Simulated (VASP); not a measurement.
Method: TPSS meta-GGA, VASP's PBE PAW potentials (set 64) (plane waves; VASP 6.6.1).

The input files of a VASP run:

### POSCAR
```
Na2S
1
    0.0000000000     3.2580460799     3.2580460799
    3.2580460799     0.0000000000     3.2580460799
    3.2580460799     3.2580460799     0.0000000000
Na S
2 1
Direct
  0.2500000000   0.2500000000   0.2500000000
  0.7500000000   0.7500000000   0.7500000000
  0.0000000000   0.0000000000   0.0000000000
```

**KPOINTS**
```
Automatic mesh
0
Gamma
6 6 6
0 0 0
```

**INCAR**
```
ALGO  =  Normal
EDIFF  =  1E-7
ENCUT  =  520
ISIF  =  2
ISMEAR  =  0
LASPH  =  .TRUE.
LCHARG  =  .FALSE.
LMIXTAU  =  .TRUE.
LREAL  =  .FALSE.
LWAVE  =  .FALSE.
METAGGA  =  TPSS
NELM  =  100
PREC  =  Accurate
SIGMA  =  0.05
SYSTEM  =  Na2S
```

POTCAR, in this order: Na_pv S (PBE.64 set). Program: vasp_std.

The run wrote:

File OSZICAR:
```
       N       E                     dE             d eps       ncg     rms          rms(c)
DAV:   1     0.148605527707E+03    0.14861E+03   -0.11058E+04   448   0.157E+03
DAV:   2    -0.480767536212E+01   -0.15341E+03   -0.15044E+03   478   0.411E+02
DAV:   3    -0.179574980812E+02   -0.13150E+02   -0.13053E+02   586   0.117E+02
DAV:   4    -0.182153892559E+02   -0.25789E+00   -0.25770E+00   526   0.172E+01
DAV:   5    -0.182198824544E+02   -0.44932E-02   -0.44930E-02   608   0.232E+00    0.426E+00
DAV:   6    -0.219657661735E+02   -0.37459E+01   -0.50078E+00   448   0.331E+01    0.182E+00
DAV:   7    -0.210607367429E+02    0.90503E+00   -0.14447E+00   532   0.213E+01    0.168E+00
DAV:   8    -0.221121091597E+02   -0.10514E+01   -0.36759E-01   496   0.106E+01    0.127E+00
DAV:   9    -0.221163697073E+02   -0.42605E-02   -0.87349E-03   472   0.145E+00    0.104E+00
DAV:  10    -0.221495423477E+02   -0.33173E-01   -0.50560E-02   448   0.250E+00    0.473E-01
DAV:  11    -0.221542783638E+02   -0.47360E-02   -0.35120E-03   448   0.602E-01    0.432E-01
DAV:  12    -0.221533967172E+02    0.88165E-03   -0.80945E-04   484   0.365E-01    0.577E-01
DAV:  13    -0.221544708498E+02   -0.10741E-02   -0.49031E-03   448   0.789E-01    0.153E-01
DAV:  14    -0.221549487399E+02   -0.47789E-03   -0.16181E-03   448   0.299E-01    0.161E-01
DAV:  15    -0.221522743149E+02    0.26744E-02   -0.12121E-03   448   0.239E-01    0.101E-01
DAV:  16    -0.221550971850E+02   -0.28229E-02   -0.18817E-03   448   0.355E-01    0.441E-02
DAV:  17    -0.221553078852E+02   -0.21070E-03   -0.99380E-05   448   0.127E-01    0.410E-03
DAV:  18    -0.221552981584E+02    0.97268E-05   -0.96706E-06   460   0.546E-02    0.446E-03
DAV:  19    -0.221553119808E+02   -0.13822E-04   -0.53089E-06   448   0.309E-02    0.131E-03
DAV:  20    -0.221553139677E+02   -0.19868E-05   -0.86264E-07   484   0.111E-02    0.104E-03
DAV:  21    -0.221553142192E+02   -0.25158E-06   -0.25476E-07   502   0.487E-03    0.579E-04
DAV:  22    -0.221553142937E+02   -0.74432E-07   -0.49990E-08   338   0.311E-03
   1 F= -.22155314E+02 E0= -.22155314E+02  d E =-.458104E-11
```

**OUTCAR**
```
------------------------ aborting loop because EDIFF is reached ----------------------------------------
  FORCE on cell =-STRESS in cart. coord.  units (eV):
  Direction    XX          YY          ZZ          XY          YZ          ZX
  --------------------------------------------------------------------------------------
  Total        0.3814521      0.3814521      0.3814521      0.0000000      0.0000000      0.0000000
  in kB        8.8358614      8.8358614      8.8358614      0.0000000      0.0000000      0.0000000
  external PRESSURE =       8.8358614 kB  Pullay stress =       0.0000000 kB
  volume of cell :       69.17
      direct lattice vectors                 reciprocal lattice vectors
     0.000000000  3.258046080  3.258046080    -0.153466215  0.153466215  0.153466215
     3.258046080  0.000000000  3.258046080     0.153466215 -0.153466215  0.153466215
     3.258046080  3.258046080  0.000000000     0.153466215  0.153466215 -0.153466215
 POSITION                                       TOTAL-FORCE (eV/Angst)
 -----------------------------------------------------------------------------------
      1.62902      1.62902      1.62902         0.000000     -0.000000     -0.000000
      4.88707      4.88707      4.88707        -0.000000      0.000000      0.000000
      0.00000      0.00000      0.00000        -0.000000     -0.000000     -0.000000
 -----------------------------------------------------------------------------------
    total drift:                                0.000000      0.000000     -0.000000
  FREE ENERGIE OF THE ION-ELECTRON SYSTEM (eV)
  ---------------------------------------------------
  free  energy   TOTEN  =       -22.1553142937 eV

  energy  without entropy=      -22.1553142937  energy(sigma->0) =      -22.15531429
```
(Selected blocks of OUTCAR.)

The compound is Na2S in the antifluorite structure. This cell is one point of a volume scan, at 0.97 of the reference volume.
